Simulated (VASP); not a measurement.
OSZICAR of a VASP run on KLaS$_{2}$ (space group R-3m):

File OSZICAR:
```
       N       E                     dE             d eps       ncg     rms          rms(c)
DAV:   1     0.278964301602E+03    0.27896E+03   -0.11005E+04  1760   0.153E+03
DAV:   2    -0.899035774500E+01   -0.28795E+03   -0.27673E+03  2520   0.326E+02
DAV:   3    -0.649501176781E+02   -0.55960E+02   -0.54435E+02  2796   0.177E+02
DAV:   4    -0.689761911130E+02   -0.40261E+01   -0.40083E+01  3096   0.401E+01
DAV:   5    -0.692465727163E+02   -0.27038E+00   -0.27010E+00  2720   0.103E+01    0.696E+00
DAV:   6    -0.641054583226E+02    0.51411E+01   -0.37722E+00  2632   0.160E+01    0.491E+00
DAV:   7    -0.595516840974E+02    0.45538E+01   -0.18200E+00  2532   0.128E+01    0.315E+00
DAV:   8    -0.602712793919E+02   -0.71960E+00   -0.99675E-01  2864   0.835E+00    0.249E+00
DAV:   9    -0.604447031446E+02   -0.17342E+00   -0.45843E-01  2408   0.506E+00    0.901E-01
DAV:  10    -0.603762267192E+02    0.68476E-01   -0.47777E-01  2176   0.574E+00    0.390E-01
DAV:  11    -0.605683838626E+02   -0.19216E+00   -0.21792E-01  2216   0.467E+00    0.282E-01
DAV:  12    -0.605772689843E+02   -0.88851E-02   -0.12595E-02  3148   0.102E+00    0.200E-01
DAV:  13    -0.605834280575E+02   -0.61591E-02   -0.43367E-03  2680   0.553E-01    0.122E-01
DAV:  14    -0.605905604657E+02   -0.71324E-02   -0.66128E-03  2576   0.779E-01    0.732E-02
DAV:  15    -0.605906531118E+02   -0.92646E-04   -0.14735E-03  2896   0.366E-01    0.336E-02
DAV:  16    -0.605908198684E+02   -0.16676E-03   -0.66832E-04  2688   0.264E-01    0.287E-02
DAV:  17    -0.605911618247E+02   -0.34196E-03   -0.17675E-04  2880   0.139E-01    0.105E-02
DAV:  18    -0.605911201298E+02    0.41695E-04   -0.70667E-05  2952   0.698E-02    0.311E-02
DAV:  19    -0.605911684934E+02   -0.48364E-04   -0.44177E-05  2544   0.535E-02    0.190E-02
DAV:  20    -0.605911802317E+02   -0.11738E-04   -0.25729E-05  3224   0.414E-02    0.278E-03
DAV:  21    -0.605911802015E+02    0.30185E-07   -0.30987E-06  2224   0.176E-02    0.428E-03
DAV:  22    -0.605911821721E+02   -0.19706E-05   -0.11178E-06  2848   0.118E-02    0.307E-03
DAV:  23    -0.605911823126E+02   -0.14049E-06   -0.12786E-07  1432   0.324E-03    0.112E-03
DAV:  24    -0.605911823316E+02   -0.18986E-07   -0.46877E-08  1408   0.268E-03
   1 F= -.60591182E+02 E0= -.60591182E+02  d E =0.000000E+00
       N       E                     dE             ncg
       N       E                     dE             ncg
```

### Question
Which electronic solver shows in the log?

### Answer
It is blocked Davidson (ALGO = Normal, or the opening steps of other solvers). The INCAR had ALGO = Normal.

### Question
Can the final energy be trusted as converged?

### Answer
The run converged. It stopped with EDIFF = 1E-7, NELM = 100 (r2SCAN meta-GGA, plane waves, VASP's PBE PAW potentials (set 64)).

The structure comes from a computed database's KLaS2 entry (R-3m); how it stands against other phases isn't given here. It was relaxed first.
